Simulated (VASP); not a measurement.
Data:

```xyz
2
Lattice="1.5258 -2.6428 0.0000 1.5258 2.6428 0.0000 0.0000 0.0000 5.7408" Properties=species:S:1:pos:R:3 pbc="T T T"
Cd     1.5258     0.8809     1.4352
Cd     1.5258    -0.8809     4.3056
```

All values below come from r2SCAN meta-GGA, VASP's PBE PAW potentials (set 64) (plane waves; VASP). Run with 520 eV cut-off, 14×14×7 Γ-centred mesh, first-order Methfessel-Paxton smearing of 0.10 eV, potentials Cd.

The ions and cell shape at fixed volume are relaxed. Predict the relaxed structure.

```xyz
2
Lattice="1.4716 -2.5488 0.0000 1.4716 2.5488 0.0000 0.0000 0.0000 6.1721" Properties=species:S:1:pos:R:3 pbc="T T T"
Cd     1.4716     0.8496     1.5430
Cd     1.4716    -0.8496     4.6291
```
Space group P6_3/mmc (194), at a tolerance of 0.03 Å.

How much energy does the relaxation gain?

The energy (σ→0) changes by -11.5 meV/atom, in 8 ionic steps.

The compound is Cd in the hcp structure. This cell is one point of a volume scan, at 1.06 of the reference volume. Symmetry was kept, so distortions that lower it aren't found.
